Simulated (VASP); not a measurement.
Level of theory: PBE GGA, VASP's PBE PAW potentials (set 64) (plane waves; VASP).

A VASP calculation is set up with these files.

POSCAR:
```
Mg26Se27
1
    0.0000000000     8.9883025905     8.9883025905
    8.9883025905     0.0000000000     8.9883025905
    8.9883025905     8.9883025905     0.0000000000
Mg Se
26 27
Direct
  0.0000000000   0.0000000000   0.0000000000
  0.0000000000   0.0000000000   0.3333330000
  0.0000000000   0.0000000000   0.6666670000
  0.0000000000   0.3333330000   0.0000000000
  0.0000000000   0.3333330000   0.3333330000
  0.0000000000   0.3333330000   0.6666670000
  0.0000000000   0.6666670000   0.0000000000
  0.0000000000   0.6666670000   0.3333330000
  0.0000000000   0.6666670000   0.6666670000
  0.3333330000   0.0000000000   0.0000000000
  0.3333330000   0.0000000000   0.3333330000
  0.3333330000   0.0000000000   0.6666670000
  0.3333330000   0.3333330000   0.0000000000
  0.3333330000   0.3333330000   0.3333330000
  0.3333330000   0.6666670000   0.0000000000
  0.3333330000   0.6666670000   0.3333330000
  0.3333330000   0.6666670000   0.6666670000
  0.6666670000   0.0000000000   0.0000000000
  0.6666670000   0.0000000000   0.3333330000
  0.6666670000   0.0000000000   0.6666670000
  0.6666670000   0.3333330000   0.0000000000
  0.6666670000   0.3333330000   0.3333330000
  0.6666670000   0.3333330000   0.6666670000
  0.6666670000   0.6666670000   0.0000000000
  0.6666670000   0.6666670000   0.3333330000
  0.6666670000   0.6666670000   0.6666670000
  0.0833330000   0.0833330000   0.0833330000
  0.0833330000   0.0833330000   0.4166670000
  0.0833330000   0.0833330000   0.7500000000
  0.0833330000   0.4166670000   0.0833330000
  0.0833330000   0.4166670000   0.4166670000
  0.0836750000   0.4186260000   0.7533180000
  0.0833330000   0.7500000000   0.0833330000
  0.0833330000   0.7500000000   0.4166670000
  0.0833330000   0.7500000000   0.7500000000
  0.4166670000   0.0833330000   0.0833330000
  0.4166670000   0.0833330000   0.4166670000
  0.4190960000   0.0845800000   0.7525190000
  0.4166670000   0.4166670000   0.0833330000
  0.4149930000   0.4206010000   0.4151000000
  0.4137180000   0.4161690000   0.7549630000
  0.4166670000   0.7500000000   0.0833330000
  0.4166670000   0.7500000000   0.4166670000
  0.4166670000   0.7500000000   0.7500000000
  0.7500000000   0.0833330000   0.0833330000
  0.7500000000   0.0833330000   0.4166670000
  0.7500000000   0.0833330000   0.7500000000
  0.7500000000   0.4166670000   0.0833330000
  0.7500000000   0.4166670000   0.4166670000
  0.7500000000   0.4166670000   0.7500000000
  0.7500000000   0.7500000000   0.0833330000
  0.7500000000   0.7500000000   0.4166670000
  0.7500000000   0.7500000000   0.7500000000
```

**KPOINTS**
```
Automatic mesh
0
Gamma
1 1 1
0 0 0
```

**INCAR**
```
ALGO = Fast
EDIFF = 1E-5
EDIFFG = -0.03
ENCUT = 400
GGA = PE
IBRION = 2
ISIF = 2
ISMEAR = 0
ISPIN = 2
ISYM = 0
LASPH = T
LCHARG = F
LMAXMIX = 4
LORBIT = 10
LREAL = Auto
LWAVE = F
NELECT = 213.0
NELM = 100
NELMIN = 4
NSW = 60
NUPDOWN = 1
PREC = Normal
SIGMA = 0.05
SYSTEM = Mg26Se27
```

POTCAR, in this order: Mg Se (PBE.64 set). Program: vasp_gam. The INCAR's line for the spin-polarised start is left out here.

The run wrote:

**OSZICAR**
```
...
RMM:   4    -0.194276826738E+03   -0.12980E-04   -0.11545E-03   546   0.737E-02    0.112E-01
RMM:   5    -0.194276766311E+03    0.60427E-04   -0.48417E-04   537   0.413E-02    0.476E-02
RMM:   6    -0.194276779351E+03   -0.13039E-04   -0.16061E-04   507   0.231E-02    0.216E-02
RMM:   7    -0.194276773063E+03    0.62877E-05   -0.30316E-05   370   0.105E-02
   4 F= -.19427677E+03 E0= -.19427634E+03  d E =-.233972E-01  mag=     1.0000
       N       E                     dE             d eps       ncg     rms          rms(c)
DAV:   1    -0.194258960808E+03    0.17819E-01   -0.11279E+01   564   0.643E+00    0.136E+00
RMM:   2    -0.194312906242E+03   -0.53945E-01   -0.57435E-01   536   0.152E+00    0.344E-01
RMM:   3    -0.194317568139E+03   -0.46619E-02   -0.60272E-02   536   0.564E-01    0.392E-01
RMM:   4    -0.194317655599E+03   -0.87460E-04   -0.10505E-02   546   0.222E-01    0.360E-01
RMM:   5    -0.194316952237E+03    0.70336E-03   -0.51049E-03   536   0.132E-01    0.118E-01
RMM:   6    -0.194317119321E+03   -0.16708E-03   -0.14287E-03   536   0.705E-02    0.515E-02
RMM:   7    -0.194317062654E+03    0.56667E-04   -0.18610E-04   529   0.286E-02    0.330E-02
RMM:   8    -0.194317051478E+03    0.11176E-04   -0.20064E-04   526   0.224E-02    0.174E-02
RMM:   9    -0.194317051345E+03    0.13256E-06   -0.39203E-05   410   0.122E-02
   5 F= -.19431705E+03 E0= -.19431701E+03  d E =-.636755E-01  mag=     1.0000
       N       E                     dE             d eps       ncg     rms          rms(c)
DAV:   1    -0.194312608010E+03    0.44435E-02   -0.14150E+00   608   0.227E+00    0.462E-01
RMM:   2    -0.194319427452E+03   -0.68194E-02   -0.72585E-02   536   0.540E-01    0.116E-01
RMM:   3    -0.194320010401E+03   -0.58295E-03   -0.76437E-03   536   0.201E-01    0.128E-01
RMM:   4    -0.194320022269E+03   -0.11869E-04   -0.13549E-03   546   0.792E-02    0.119E-01
RMM:   5    -0.194319926339E+03    0.95931E-04   -0.64883E-04   536   0.471E-02    0.388E-02
RMM:   6    -0.194319946396E+03   -0.20058E-04   -0.16881E-04   515   0.247E-02    0.174E-02
RMM:   7    -0.194319941206E+03    0.51901E-05   -0.21501E-05   348   0.979E-03
   6 F= -.19431994E+03 E0= -.19431993E+03  d E =-.665654E-01  mag=     1.0000
       N       E                     dE             d eps       ncg     rms          rms(c)
DAV:   1    -0.194327637774E+03   -0.76914E-02   -0.41926E+00   568   0.361E+00    0.713E-01
RMM:   2    -0.194347242708E+03   -0.19605E-01   -0.19080E-01   536   0.844E-01    0.195E-01
RMM:   3    -0.194348714686E+03   -0.14720E-02   -0.19132E-02   536   0.300E-01    0.189E-01
RMM:   4    -0.194348773178E+03   -0.58492E-04   -0.34684E-03   545   0.121E-01    0.177E-01
RMM:   5    -0.194348487020E+03    0.28616E-03   -0.15706E-03   536   0.713E-02    0.600E-02
RMM:   6    -0.194348543340E+03   -0.56320E-04   -0.44217E-04   526   0.393E-02    0.221E-02
RMM:   7    -0.194348533766E+03    0.95736E-05   -0.48317E-05   424   0.151E-02
   7 F= -.19434853E+03 E0= -.19434853E+03  d E =-.285926E-01  mag=     1.0000
       N       E                     dE             d eps       ncg     rms          rms(c)
DAV:   1    -0.194321299657E+03    0.27244E-01   -0.84309E+00   568   0.510E+00    0.106E+00
RMM:   2    -0.194361244596E+03   -0.39945E-01   -0.38775E-01   536   0.120E+00    0.283E-01
RMM:   3    -0.194364283834E+03   -0.30392E-02   -0.38918E-02   536   0.427E-01    0.284E-01
RMM:   4    -0.194364414087E+03   -0.13025E-03   -0.69794E-03   545   0.171E-01    0.268E-01
RMM:   5    -0.194363807294E+03    0.60679E-03   -0.31961E-03   536   0.102E-01    0.901E-02
RMM:   6    -0.194363932609E+03   -0.12531E-03   -0.99779E-04   532   0.577E-02    0.338E-02
RMM:   7    -0.194363908366E+03    0.24243E-04   -0.10586E-04   490   0.220E-02    0.229E-02
RMM:   8    -0.194363905577E+03    0.27893E-05   -0.16069E-04   491   0.189E-02    0.123E-02
RMM:   9    -0.194363904634E+03    0.94331E-06   -0.24061E-05   362   0.933E-03
   8 F= -.19436390E+03 E0= -.19436390E+03  d E =-.439634E-01  mag=     1.0000
       N       E                     dE             d eps       ncg     rms          rms(c)
DAV:   1    -0.194357659968E+03    0.62456E-02   -0.63803E+00   568   0.445E+00    0.873E-01
RMM:   2    -0.194387666656E+03   -0.30007E-01   -0.29080E-01   536   0.104E+00    0.238E-01
RMM:   3    -0.194390127063E+03   -0.24604E-02   -0.29301E-02   536   0.375E-01    0.242E-01
RMM:   4    -0.194390199056E+03   -0.71994E-04   -0.49205E-03   551   0.148E-01    0.232E-01
RMM:   5    -0.194389616491E+03    0.58257E-03   -0.26863E-03   536   0.913E-02    0.761E-02
RMM:   6    -0.194389726512E+03   -0.11002E-03   -0.95313E-04   530   0.524E-02    0.358E-02
RMM:   7    -0.194389687232E+03    0.39281E-04   -0.10227E-04   477   0.201E-02    0.215E-02
RMM:   8    -0.194389685351E+03    0.18810E-05   -0.15018E-04   504   0.186E-02    0.121E-02
RMM:   9    -0.194389682448E+03    0.29028E-05   -0.22815E-05   347   0.899E-03
   9 F= -.19438968E+03 E0= -.19438968E+03  d E =-.257778E-01  mag=     1.0000
       N       E                     dE             d eps       ncg     rms          rms(c)
DAV:   1    -0.194336747864E+03    0.52937E-01   -0.13026E+01   568   0.638E+00    0.133E+00
RMM:   2    -0.194399041038E+03   -0.62293E-01   -0.60291E-01   536   0.151E+00    0.351E-01
RMM:   3    -0.194404220796E+03   -0.51798E-02   -0.60970E-02   537   0.543E-01    0.369E-01
RMM:   4    -0.194404399206E+03   -0.17841E-03   -0.10135E-02   548   0.215E-01    0.355E-01
RMM:   5    -0.194403122579E+03    0.12766E-02   -0.55299E-03   537   0.132E-01    0.114E-01
RMM:   6    -0.194403366921E+03   -0.24434E-03   -0.21978E-03   536   0.783E-02    0.560E-02
RMM:   7    -0.194403273823E+03    0.93098E-04   -0.21886E-04   525   0.301E-02    0.318E-02
RMM:   8    -0.194403270567E+03    0.32558E-05   -0.39385E-04   535   0.299E-02    0.212E-02
RMM:   9    -0.194403259490E+03    0.11078E-04   -0.56321E-05   431   0.141E-02    0.651E-03
RMM:  10    -0.194403260325E+03   -0.83566E-06   -0.13777E-05   331   0.567E-03
  10 F= -.19440326E+03 E0= -.19440326E+03  d E =-.393557E-01  mag=     1.0000
       N       E                     dE             d eps       ncg     rms          rms(c)
DAV:   1    -0.194399252472E+03    0.40070E-02   -0.23259E+00   592   0.284E+00    0.592E-01
RMM:   2    -0.194410420489E+03   -0.11168E-01   -0.11593E-01   536   0.687E-01    0.153E-01
RMM:   3    -0.194411210453E+03   -0.78996E-03   -0.12018E-02   537   0.249E-01    0.151E-01
RMM:   4    -0.194411209754E+03    0.69891E-06   -0.22123E-03   543   0.100E-01    0.140E-01
RMM:   5    -0.194411022280E+03    0.18747E-03   -0.11550E-03   536   0.620E-02    0.418E-02
RMM:   6    -0.194411056275E+03   -0.33994E-04   -0.28524E-04   519   0.318E-02    0.211E-02
RMM:   7    -0.194411048198E+03    0.80767E-05   -0.53829E-05   415   0.130E-02
  11 F= -.19441105E+03 E0= -.19441105E+03  d E =-.778787E-02  mag=     1.0000
       N       E                     dE             d eps       ncg     rms          rms(c)
DAV:   1    -0.194411048007E+03    0.82675E-05   -0.29222E-03   624   0.101E-01    0.212E-02
RMM:   2    -0.194411058788E+03   -0.10781E-04   -0.12622E-04   517   0.229E-02    0.533E-03
RMM:   3    -0.194411059993E+03   -0.12045E-05   -0.14903E-05   336   0.864E-03    0.435E-03
RMM:   4    -0.194411060073E+03   -0.80041E-07   -0.22459E-06   279   0.326E-03
  12 F= -.19441106E+03 E0= -.19441106E+03  d E =-.779975E-02  mag=     1.0000
       N       E                     dE             d eps       ncg     rms          rms(c)
DAV:   1    -0.194411548290E+03   -0.48830E-03   -0.15968E-01   560   0.806E-01    0.182E-01
RMM:   2    -0.194412333772E+03   -0.78548E-03   -0.88601E-03   536   0.195E-01    0.383E-02
RMM:   3    -0.194412392247E+03   -0.58475E-04   -0.91660E-04   536   0.724E-02    0.459E-02
RMM:   4    -0.194412390233E+03    0.20138E-05   -0.16570E-04   544   0.285E-02    0.399E-02
RMM:   5    -0.194412384055E+03    0.61780E-05   -0.73193E-05   500   0.164E-02
  13 F= -.19441238E+03 E0= -.19441238E+03  d E =-.132398E-02  mag=     1.0000
```

File OUTCAR:
```
------------------------ aborting loop because EDIFF is reached ----------------------------------------
  FORCE on cell =-STRESS in cart. coord.  units (eV):
  Direction    XX          YY          ZZ          XY          YZ          ZX
  --------------------------------------------------------------------------------------
  Total        1.5011440      1.5017498      1.4529276      0.3029242      0.2921635      0.2916497
  in kB        1.6560365      1.6567047      1.6028449      0.3341808      0.3223098      0.3217429
  external PRESSURE =       1.6385287 kB  Pullay stress =       0.0000000 kB
  volume of cell :     1452.32
      direct lattice vectors                 reciprocal lattice vectors
     0.000000000  8.988302591  8.988302591    -0.055627856  0.055627856  0.055627856
     8.988302591  0.000000000  8.988302591     0.055627856 -0.055627856  0.055627856
     8.988302591  8.988302591  0.000000000     0.055627856  0.055627856 -0.055627856
 POSITION                                       TOTAL-FORCE (eV/Angst)
 -----------------------------------------------------------------------------------
      8.98867      8.98799     17.96818        -0.001270     -0.001367      0.003149
      3.00248      3.00171      0.00567         0.003411      0.006255     -0.001853
      5.99359      5.99213      0.00815        -0.003176     -0.004736     -0.005023
      3.01745      0.05397      2.96727        -0.000210      0.005121     -0.001312
      5.99471     11.99205     11.97672        -0.008418     -0.001837     -0.000802
      8.94234     14.95393     11.95878        -0.012173     -0.000949      0.001732
      6.00368      8.99114     14.97808        -0.000372     -0.002237      0.001470
      8.98788     11.97618     14.97995        -0.000289      0.001068     -0.000181
     12.00978     14.94961     15.03332         0.000488     -0.002168      0.004898
      0.05553      3.01565      2.96859         0.002290     -0.000359     -0.001907
      3.00570      5.99396      2.99026        -0.002029     -0.008692     -0.001895
     14.95466      8.94091     11.95843        -0.001064     -0.010860      0.003625
      3.04678      3.04534      5.90736         0.003803      0.007145      0.004754
      5.96356      5.96079      5.94446         0.002032      0.005579     -0.009689
      6.00860      2.97966      8.97392         0.002946     -0.007875      0.000919
      9.04239      5.95992      9.00961         0.003480      0.000433      0.002549
     12.03517      8.90664      9.03350         0.000451      0.007031     -0.000094
      8.99090      6.00256     14.97876        -0.001576     -0.003034      0.002968
     11.97662      8.98701     14.98050         0.004295     -0.001502     -0.000200
      5.96324     12.00697      6.04505        -0.002809     -0.002122      0.001483
      2.98081      6.00761      8.97301        -0.006514      0.004189      0.001662
      5.96096      9.04181      9.00997        -0.000121      0.001728      0.003236
      8.90884     12.03387      9.03413         0.007466      0.000347      0.003797
      6.00575      6.00370     11.99623         0.013662      0.016775      0.005228
      8.99024      8.98739     11.99671        -0.002913     -0.001685     -0.004495
     11.96793     11.96720     11.99745        -0.008415     -0.009687     -0.001429
      1.50187      1.50076      1.48162        -0.004249     -0.007037     -0.000540
      4.49813      4.49758      1.49770         0.000669     -0.001048     -0.004339
      7.49173      7.49047      1.48943         0.003274      0.004814     -0.003680
      4.51153      1.49675      4.48316        -0.002679      0.001412      0.003548
      7.49015      4.48180      4.49246        -0.002214      0.001515     -0.004284
     10.63585      7.34296      4.34867         0.015499     -0.008059     -0.003964
      7.49349      1.49489      7.48737         0.008851     -0.006481     -0.003580
     10.48956      4.47836      7.49086        -0.004828     -0.000794      0.001290
     13.50193      7.48369      7.48479        -0.013736      0.004908      0.007531
      1.49763      4.51105      4.48406         0.000864     -0.003683      0.001448
      4.48417      7.48920      4.49412         0.002506     -0.002479     -0.001107
      7.34647     10.63069      4.35032        -0.007036      0.019734     -0.009992
      4.49118      4.49017      7.51340         0.008320      0.007739      0.003267
      7.33985      7.33923      7.64070         0.000698     -0.003417     -0.005149
     10.71962     10.71845      7.71731         0.004668      0.002130      0.001802
      7.47580      4.49223     10.48822        -0.007258     -0.000001     -0.003107
     10.48303      7.48522     10.49638        -0.004040      0.002474     -0.000715
     13.47916     10.50329     10.48324         0.010854     -0.004818      0.009498
      1.49537      7.49243      7.48748        -0.005420      0.007367     -0.003150
      4.47888     10.48860      7.49193         0.001486     -0.005139     -0.003158
      7.48503     13.49835      7.48575         0.003843     -0.009490      0.003610
      4.49342      7.47399     10.48818         0.001557     -0.005532     -0.004730
      7.48781     10.48067     10.49674         0.003986     -0.003407      0.000136
     10.50537     13.47941     10.48353        -0.008887      0.010757      0.007939
      7.49172      7.49059     13.48418         0.008444      0.009823      0.002646
     10.48448     10.48319     13.48575        -0.007392     -0.007014      0.004147
     13.48234     13.48037     13.45873        -0.000757     -0.000835     -0.007959
 -----------------------------------------------------------------------------------
    total drift:                                0.000802     -0.006857     -0.010279
  FREE ENERGIE OF THE ION-ELECTRON SYSTEM (eV)
  ---------------------------------------------------
  free  energy   TOTEN  =      -194.4123840550 eV

  energy  without entropy=     -194.4123840169  energy(sigma->0) =     -194.41238404

 total charge

# of ion       s       p       d       tot
------------------------------------------
    1        0.160   0.133   0.031   0.324
    2        0.161   0.135   0.032   0.327
    3        0.161   0.135   0.032   0.327
    4        0.163   0.136   0.031   0.330
    5        0.161   0.134   0.032   0.327
    6        0.162   0.135   0.031   0.329
    7        0.160   0.133   0.031   0.324
    8        0.160   0.133   0.031   0.324
    9        0.162   0.135   0.031   0.329
   10        0.162   0.136   0.031   0.330
   11        0.161   0.134   0.032   0.327
   12        0.162   0.135   0.031   0.329
   13        0.163   0.137   0.032   0.331
   14        0.162   0.135   0.031   0.329
   15        0.160   0.134   0.031   0.325
   16        0.162   0.136   0.031   0.330
   17        0.163   0.137   0.032   0.331
   18        0.160   0.133   0.031   0.324
   19        0.160   0.133   0.031   0.324
   20        0.162   0.135   0.031   0.329
   21        0.160   0.134   0.031   0.325
   22        0.162   0.136   0.031   0.330
   23        0.163   0.137   0.032   0.331
   24        0.160   0.134   0.031   0.325
   25        0.160   0.133   0.031   0.324
   26        0.160   0.134   0.031   0.326
   27        1.420   2.523   0.007   3.950
   28        1.420   2.519   0.007   3.947
   29        1.420   2.522   0.007   3.949
   30        1.420   2.522   0.007   3.950
   31        1.420   2.522   0.007   3.949
...
```
(Selected blocks of OUTCAR.)

**CONTCAR**
```
Mg26Se27
   1.00000000000000
     0.0000000000000000    8.9883025905000000    8.9883025905000000
     8.9883025905000000    0.0000000000000000    8.9883025905000000
     8.9883025905000000    8.9883025905000000    0.0000000000000000
  Mg              Se
    26    27
Direct
     0.9994937819264359    0.9995688082140507    0.0004715930405012
     0.0002726824367098    0.0003579822677391    0.3336851935917202
     0.0003724427002356    0.0005347509152258    0.6662867013002404
     0.0002103418481182    0.3299151450987737    0.0057938937687951
     0.9998583989442257    0.3326200207126739    0.3343260150395341
     0.9996529562896800    0.3308296675536296    0.6640567982586150
     0.9993846871402725    0.6670128018976472    0.0009312114897820
     0.9995350766360122    0.6670697807721414    0.3328834842995196
     0.9998077275956159    0.6727346452466441    0.6634220614580338
     0.3298013082944234    0.0004711107934605    0.0057074429156444
     0.3325720828495944    0.0001110826643039    0.3342897835889515
     0.3306897672945511    0.9997536001341709    0.6640380544628445
     0.3285334555437386    0.3286940679134120    0.0102779111681252
     0.3305232715816666    0.3308313792206000    0.3326486388262868
     0.3307069319379473    0.6676933701956066    0.0007977122423201
     0.3297140545618352    0.6726568869876302    0.3333607092266306
     0.3284810645483345    0.6765475958497692    0.6624338062419677
     0.6670016129184320    0.9994708740122152    0.0008178134505746
     0.6670272356971204    0.9996385913972314    0.3328284279758451
     0.6724728787907523    0.0000734116018507    0.6633709539430722
     0.6675238534391816    0.3307750156142763    0.0008570628411107
     0.6725857395613610    0.3298244331886580    0.3333668066342469
     0.6763881663978557    0.3287104619728821    0.6624483182860633
     0.6672103949408121    0.6674384882362625    0.0007355860293536
     0.6671928812327116    0.6675098126675382    0.3327055333728158
     0.6673519604509712    0.6674330014200283    0.6640677585808187
     0.0823578938972846    0.0824812830334112    0.0846102510852663
     0.0832834791116041    0.0833440788823271    0.4170981941176569
     0.0827836091484624    0.0829239404249983    0.7505740939498502
     0.0816834842391192    0.4170939314220879    0.0848390091735318
     0.0825574349550994    0.4172541620783756    0.4160682746514819
     0.0587309746891596    0.4250838117529049    0.7582153216885574
     0.0828174035345007    0.7501952816245876    0.0834981139127460
     0.0823105322451378    0.7510907661699818    0.4159322174794268
     0.0815810325590373    0.7511449366668096    0.7510217884732935
     0.4170689232553976    0.0818085916820953    0.0848108668752644
     0.4171617318735476    0.0828350362236409    0.4160540530526964
     0.4246930937826064    0.0593047238671085    0.7580322810630455
     0.4178976540116924    0.4180106544402332    0.0816591465075700
     0.4250009274686536    0.4250702954250419    0.3915304712753324
     0.4292323319094403    0.4293626177791754    0.7632564851901928
     0.4174672726605619    0.7494067738696156    0.0823188647309361
     0.4171293149551796    0.7506525597495525    0.4156443537709795
     0.4176189568687936    0.7487018454781659    0.7509316421329264
     0.7501161976558246    0.0829091134582692    0.0834596335189248
     0.7510672534726685    0.0824522419340508    0.4158490286374856
     0.7509242118633839    0.0819079036498094    0.7508441261876310
     0.7492376114966938    0.4176319843418303    0.0822866582800039
     0.7503976397310193    0.4174249524349252    0.4156371473067645
     0.7486154189378091    0.4177367273905197    0.7510460900379625
     0.7500331403418773    0.7501590193797975    0.0833378839022237
     0.7501119479007878    0.7502547053968185    0.4162032416270458
     0.7485707718760752    0.7487902748954482    0.7511974893378032
```

The cell is charged, with a uniform compensating background. The supercell is sampled at Γ alone, which is coarse: total energies, pressure and levels can be off, energies of defects by several tenths of an eV. The run has a spin-polarised start.

The cell is a supercell with a defect, built from a database entry that may be metastable or hypothetical: vac_Mg, charge +1.
